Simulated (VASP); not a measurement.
All values below come from PBE GGA, VASP's PBE PAW potentials (set 64) (plane waves; VASP 6.6.1).

The input files of a VASP run:

File KPOINTS:
```
Automatic
0
G
 11 7 1
```

INCAR:
```
SYSTEM = Fe(211) slab
PREC = Normal
ENCUT = 400
EDIFF = 1E-6
NELM = 100
ALGO = Normal
LREAL = .FALSE.
LASPH = .TRUE.
ISMEAR = 1
SIGMA = 0.1
GGA = PE
LMAXMIX = 4
ISPIN = 2
MAGMOM = 2.5 2.5 2.5 2.5 2.5 2.5 2.5 2.5
LORBIT = 11
LWAVE = .FALSE.
LCHARG = .FALSE.
NELMIN = 4
LDIPOL = .TRUE.
IDIPOL = 3
DIPOL = 0.5 0.5 0.5
LVHAR = .TRUE.
```

### POSCAR
```
Fe(211) slab
1
    2.4540831599     0.0000000000     0.0000000000
    0.0000000000     4.0075009467     0.0000000000
    0.0000000000     0.0000000000    24.0653680621
Fe
8
Direct
  0.2907529250   0.7500000000   0.3317995873
  0.6923158474   0.2500000000   0.3763246130
  0.0049186869   0.7500000000   0.4270668887
  0.3359185845   0.2500000000   0.4755451528
  0.6640814155   0.7500000000   0.5244548472
  0.9950813131   0.2500000000   0.5729331113
  0.3076841526   0.7500000000   0.6236753870
  0.7092470750   0.2500000000   0.6682004127
```

POTCAR, in this order: Fe (PBE.64 set). Program: vasp_std. Read from the step before: WAVECAR.

The resulting files:

### OSZICAR
```
       N       E                     dE             d eps       ncg     rms          rms(c)
DAV:   1    -0.627372829476E+02   -0.62737E+02   -0.63717E-03  8016   0.141E+00    0.607E-01
DAV:   2    -0.628017427341E+02   -0.64460E-01   -0.23426E-01  8064   0.847E+00    0.330E+00
DAV:   3    -0.627351419035E+02    0.66601E-01   -0.14531E-01  7664   0.713E+00    0.492E-01
DAV:   4    -0.627347306861E+02    0.41122E-03   -0.78409E-03  6792   0.116E+00    0.142E-01
DAV:   5    -0.627347213880E+02    0.92981E-05   -0.89533E-04  6208   0.387E-01    0.493E-02
DAV:   6    -0.627347316150E+02   -0.10227E-04   -0.14181E-04  6024   0.182E-01    0.368E-02
DAV:   7    -0.627347324284E+02   -0.81343E-06   -0.28522E-05  5480   0.921E-02    0.119E-02
DAV:   8    -0.627347361339E+02   -0.37055E-05   -0.64196E-06  5000   0.414E-02    0.127E-02
DAV:   9    -0.627347406530E+02   -0.45190E-05   -0.14622E-06  3080   0.187E-02    0.850E-03
DAV:  10    -0.627347444729E+02   -0.38199E-05   -0.59800E-07  3296   0.122E-02    0.528E-03
DAV:  11    -0.627347462879E+02   -0.18150E-05   -0.57787E-07  3344   0.977E-03    0.194E-03
DAV:  12    -0.627347462282E+02    0.59778E-07   -0.25303E-07  3192   0.427E-03
   1 F= -.62734746E+02 E0= -.62736238E+02  d E =0.447602E-02  mag=    20.2411
```

File OUTCAR:
```
------------------------ aborting loop because EDIFF is reached ----------------------------------------
  FORCE on cell =-STRESS in cart. coord.  units (eV):
  Direction    XX          YY          ZZ          XY          YZ          ZX
  --------------------------------------------------------------------------------------
  Total       -1.7923644     -3.1730570     -0.3968107      0.0000000      0.0000000      0.1980393
  in kB      -12.1333710    -21.4799385     -2.6862014      0.0000000      0.0000000      1.3406228
  external PRESSURE =     -12.0998370 kB  Pullay stress =       0.0000000 kB
  volume of cell :      236.68
      direct lattice vectors                 reciprocal lattice vectors
     2.454083160  0.000000000  0.000000000     0.407484154  0.000000000  0.000000000
     0.000000000  4.007500947  0.000000000     0.000000000  0.249532068  0.000000000
     0.000000000  0.000000000 24.065368062     0.000000000  0.000000000  0.041553489
 POSITION                                       TOTAL-FORCE (eV/Angst)
 -----------------------------------------------------------------------------------
      0.71353      3.00563      7.98488        -0.012481     -0.000000      0.005515
      1.69900      1.00188      9.05639        -0.010291      0.000000      0.002602
      0.01207      3.00563     10.27752        -0.012014      0.000000      0.007233
      0.82437      1.00188     11.44417         0.000381      0.000000      0.014794
      1.62971      3.00563     12.62120        -0.000381     -0.000000     -0.014794
      2.44201      1.00188     13.78785         0.012014     -0.000000     -0.007233
      0.75508      3.00563     15.00898         0.010291     -0.000000     -0.002602
      1.74055      1.00188     16.08049         0.012481      0.000000     -0.005515
 -----------------------------------------------------------------------------------
    total drift:                                0.000000      0.000000     -0.000000
  FREE ENERGIE OF THE ION-ELECTRON SYSTEM (eV)
  ---------------------------------------------------
  free  energy   TOTEN  =       -62.7347462282 eV

  energy  without entropy=      -62.7392222456  energy(sigma->0) =      -62.73623823

 total charge

# of ion       s       p       d       tot
------------------------------------------
    1        0.478   0.335   6.206   7.019
    2        0.472   0.475   6.208   7.156
    3        0.482   0.523   6.246   7.251
    4        0.477   0.523   6.227   7.227
    5        0.477   0.523   6.227   7.227
    6        0.482   0.523   6.246   7.251
    7        0.472   0.475   6.208   7.156
    8        0.478   0.335   6.206   7.019
--------------------------------------------------
tot          3.820   3.713  49.774  57.307

 magnetization (x)

# of ion       s       p       d       tot
------------------------------------------
    1        0.009   0.010   2.793   2.812
    2       -0.013  -0.048   2.521   2.460
    3       -0.014  -0.053   2.437   2.371
    4       -0.014  -0.060   2.407   2.333
    5       -0.014  -0.060   2.407   2.333
    6       -0.014  -0.053   2.437   2.371
    7       -0.013  -0.048   2.521   2.460
    8        0.009   0.010   2.793   2.812
--------------------------------------------------
tot         -0.063  -0.301  20.317  19.953
```
(Selected blocks of OUTCAR.)

The cell is a thin slab with vacuum, built from Fe (bcc): (211) face.
